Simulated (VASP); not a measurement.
VASP runs on VO (space group P4_2/mmc) share one base input (PBE GGA, plane waves, VASP's PBE PAW potentials (set 64)) and change the settings named in each case.

**INCAR**
```
! general
SYSTEM  = VO
PREC    = Accurate
ENCUT   = 400   ! plane-wave cut-off (eV)
LREAL   = .FALSE.   ! projection in real space or not
LASPH   = .TRUE.

! electronic loop
EDIFF   = 1E-6   ! SCF stop (eV)
NELM    = 100
ALGO    = Normal   ! blocked Davidson
LMAXMIX = 4   ! l cut-off of mixed one-centre charges

! smearing
ISMEAR  = 0
SIGMA   = 0.136   ! width (eV)

! functional
GGA     = PE   ! PBE

! spin
ISPIN   = 2
MAGMOM  = 2*2.0 2*0.0

! ions
ISIF    = 2   ! forces and stress, cell fixed

! output
LWAVE   = .FALSE.
LCHARG  = .FALSE.
LORBIT  = 11
```

**POSCAR**
```
VO
1.0
  3.1381580000   0.0000000000   0.0000000000
  0.0000000000   3.1381580000   0.0000000000
  0.0000000000   0.0000000000   5.5256890000
V O
2 2
Cartesian
  0.0000000000   1.5690790000   0.0000000000
  1.5690790000   0.0000000000   2.7628445000
  0.0000000000   0.0000000000   1.3814222500
  0.0000000000   0.0000000000   4.1442667500
```

### KPOINTS
```
Automatic mesh
0
Gamma
6 6 3
0 0 0
```

POTCAR, in this order: V_sv O (PBE.64 set). Program: vasp_std.

```csv
change,E(σ→0) (eV/atom),pressure (GPa),moment (μB),−TS (eV)
base run,-8.4609,-24.01,3.74,-0.0529
"GGA removed, POTCAR V_sv O (LDA.64 set)",-9.1509,(withheld),(withheld),(withheld)
KPOINTS 4×4×3 Γ-centred mesh,-8.4511,-20.40,4.92,-0.0588
"LDAU = .TRUE., LDAUJ = 0 0, LDAUL = 2 -1, LDAUTYPE = 2, LDAUU = 2.0 0",-7.7653,-16.80,4.09,-0.0301
```

Q: Fill in the missing entries.

A: 
- GGA removed, POTCAR V_sv O (LDA.64 set), pressure (GPa): -34.77
- GGA removed, POTCAR V_sv O (LDA.64 set), moment (μB): 3.52
- GGA removed, POTCAR V_sv O (LDA.64 set), −TS (eV): -0.0557

Energies of different potentials or functionals have different zeros.  The moments were started parallel, and other spin orders were not tried in this run. The moment and −TS move more between the 4×4×3 and 6×6×3 meshes than between PBE and LDA, so they are not shown to be converged with the k-mesh, and their small shifts between the functionals should not be read as physical. At 400 eV the pressure can carry a Pulay error.

Left out are runs that ran out of time, are held back, or changed the cell or the kind of run, fixed moments of cells without a moment, rows past the twelfth, gaps on odd meshes, pressures of charged cells and columns that move by less than the noise.

The structure was generated: VO was put into an ordered model structure, which need not be its known phase. The cell was not relaxed at this level, its lattice was scaled by up to 2.5 %.
